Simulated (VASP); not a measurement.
# SiH₃F, dipole of a molecule: which settings are enough?

SiH₃F, molecule in box, 5 atoms in the cell. PBE; PAW potentials F, Si, H (PBE set). VASP 6.6.1.

Wanted: dipole moment within 0.02 D; HOMO under the vacuum level within 0.05 eV; forces within 0.02 eV/Å.

Starting geometry: molecule relaxed first with the same functional.

POSCAR of the starting run:
```
SiH3F
1.0
   12.4300000000      0.0000000000      0.0000000000
    0.0000000000     12.4300000000      0.0000000000
    0.0000000000      0.0000000000     12.4300000000
F Si H
1 1 3
Direct
    0.4125559960      0.5142326273      0.5932874934
    0.5200924636      0.4993750539      0.5207703612
    0.4864465694      0.4854083745      0.4067125066
    0.5783909734      0.4024514716      0.5600566675
    0.5874440040      0.5975485284      0.5335017275
```

The series start from vacuum between images (Å): 10; correction: IDIPOL 4 with LDIPOL; Cutoff ENCUT (eV): 525; SCF threshold EDIFF (eV): 1e-6; PREC: Accurate; LREAL: .FALSE.; ALGO: Normal; program: vasp_gam; NCORE: 1. Each series keeps the choices made before it, and each single choice may use up half of a tolerance.

## Vacuum between images (Å)

| Vacuum between images (Å) | Dipole moment (D) | HOMO under the vacuum level (eV) | Forces, largest deviation (eV/Å) | SCF iterations |
|---|---|---|---|---|
| 4 | 1.340 | 8.297 | 0.098 | 17 |
| 6 | 1.342 | 8.354 | 0.008 | 20 |
| 8 | 1.341 | 8.357 | 0.001 | 21 |
| 10 | 1.341 | 8.358 | 0.000 | 22 |
| 12 | 1.341 | 8.358 | 0.002 | 23 |
| 15 (reference) | 1.341 | 8.358 | 0.000 | 24 |

Chosen: 6, the loosest value from which every tighter one stays within half of the tolerance.

## Correction

| Correction | Dipole moment (D) | HOMO under the vacuum level (eV) | Forces, largest deviation (eV/Å) | SCF iterations |
|---|---|---|---|---|
| IDIPOL 4 with LDIPOL | 1.342 | 8.354 | 0.000 | 20 |
| IDIPOL 4 alone | 1.382 | 8.351 | 0.038 | 20 |
| IDIPOL 4, no DIPOL | no result | no result | no result | 120 |

Chosen: IDIPOL 4 with LDIPOL.

## Cutoff ENCUT (eV)

| Cutoff ENCUT (eV) | Dipole moment (D) | HOMO under the vacuum level (eV) | Forces, largest deviation (eV/Å) | SCF iterations |
|---|---|---|---|---|
| 320 | 1.370 | 8.375 | 0.119 | 20 |
| 400 | 1.349 | 8.358 | 0.019 | 20 |
| 460 | 1.343 | 8.354 | 0.007 | 20 |
| 525 | 1.342 | 8.354 | 0.012 | 20 |
| 600 | 1.342 | 8.354 | 0.007 | 20 |
| 725 (reference) | 1.343 | 8.355 | 0.000 | 20 |

Chosen: 600.

## SCF threshold EDIFF (eV)

| SCF threshold EDIFF (eV) | Dipole moment (D) | HOMO under the vacuum level (eV) | Forces, largest deviation (eV/Å) | SCF iterations | Time (s) |
|---|---|---|---|---|---|
| 0.001 | 0.994 | 8.444 | 0.016 | 10 | 16 |
| 0.0001 | 1.343 | 8.354 | 0.000 | 17 | 20 |
| 1e-5 | 1.342 | 8.354 | 0.000 | 18 | 20 |
| 1e-6 | 1.342 | 8.354 | 0.000 | 20 | 22 |
| 1e-7 (reference) | 1.342 | 8.354 | 0.000 | 21 | 22 |

Chosen: 0.0001.

## PREC

| PREC | Dipole moment (D) | HOMO under the vacuum level (eV) | Forces, largest deviation (eV/Å) | SCF iterations | Time (s) |
|---|---|---|---|---|---|
| Accurate | 1.343 | 8.354 | 0.000 | 17 | 20 |
| Normal | 1.343 | 8.354 | 0.000 | 17 | 12 |

Chosen: Normal, the fastest of those that stay within half of the tolerance.

## LREAL

| LREAL | Dipole moment (D) | HOMO under the vacuum level (eV) | Forces, largest deviation (eV/Å) | SCF iterations | Time (s) |
|---|---|---|---|---|---|
| .FALSE. | 1.343 | 8.354 | 0.000 | 17 | 12 |
| Auto | 1.343 | 8.354 | 0.006 | 17 | 12 |

Chosen: .FALSE..

## ALGO

| ALGO | Dipole moment (D) | HOMO under the vacuum level (eV) | Forces, largest deviation (eV/Å) | SCF iterations | Time (s) |
|---|---|---|---|---|---|
| Normal | 1.343 | 8.354 | 0.000 | 17 | 12 |
| Fast | 1.343 | 8.354 | 0.002 | 16 | 11 |
| All | 1.340 | 8.354 | 0.001 | 14 | 12 |

Chosen: Normal.

## Program

| Program | Dipole moment (D) | HOMO under the vacuum level (eV) | Forces, largest deviation (eV/Å) | SCF iterations | Time (s) |
|---|---|---|---|---|---|
| vasp_gam | 1.343 | 8.354 | 0.000 | 17 | 12 |
| vasp_std | 1.343 | 8.354 | 0.000 | 17 | 12 |

Chosen: vasp_gam.

## NCORE

| NCORE | Dipole moment (D) | HOMO under the vacuum level (eV) | Forces, largest deviation (eV/Å) | SCF iterations | Time (s) |
|---|---|---|---|---|---|
| 1 | 1.343 | 8.354 | 0.000 | 17 | 12 |
| 2 | 1.343 | 8.354 | 0.000 | 17 | 12 |
| 4 | 1.343 | 8.354 | 0.000 | 17 | 12 |

Chosen: 1.

## All choices together

| Input | Dipole moment (D) | HOMO under the vacuum level (eV) | Forces, largest deviation (eV/Å) | Time (s) |
|---|---|---|---|---|
| program defaults, 6 A between images, energy correction only (naive) | 1.393 | 8.356 | 0.024 | 7.3 |
| chosen settings | 1.343 | 8.354 | 0.015 | 12 |
| reference settings throughout | 1.342 | 8.359 | 0.000 | 287 |

The tolerance is met.

## The input

INCAR:
```
SYSTEM = SiH3F
PREC = Normal
ENCUT = 600
EDIFF = 1E-4
ISMEAR = 0
SIGMA = 0.01
LREAL = .False.
LASPH = .True.
ALGO = Normal
NELM = 120
LWAVE = .False.
LCHARG = .False.
GGA = PE
ISYM = 0
IDIPOL = 4
DIPOL = 0.5 0.5 0.5
LDIPOL = .True.
LVHAR = .True.
```

KPOINTS:
```
Automatic mesh
0
Gamma
  1 1 1
  0 0 0
```

POSCAR:
```
SiH3F
1.0
    8.4300000000      0.0000000000      0.0000000000
    0.0000000000      8.4300000000      0.0000000000
    0.0000000000      0.0000000000      8.4300000000
F Si H
1 1 3
Direct
    0.3710641792      0.5209859499      0.6375520217
    0.5296262541      0.4990785196      0.5306258114
    0.4800155228      0.4784847088      0.3624479783
    0.6155871647      0.3561650999      0.5885533069
    0.6289358208      0.6438349001      0.5493981580
```

Commands:
```
cat potpaw_PBE.64/F/POTCAR potpaw_PBE.64/Si/POTCAR potpaw_PBE.64/H/POTCAR > POTCAR
mpirun -np 4 vasp_gam > vasp.out
```

The chosen input took VASP 6.6.1 12 s on 4 cores (AMD EPYC 9R14 (Zen 4)), a shared host.

## An input that fails: centre for the dipole at the corner of the box

It runs to its end, but against the unchanged starting input it is off by 131.786 D in the dipole moment, 0.068 eV in the HOMO under the vacuum level, 36.188 eV/Å in the forces.

Changes against the starting input:
```
- DIPOL = 0.5 0.5 0.5
+ DIPOL = 0.0 0.0 0.0
```
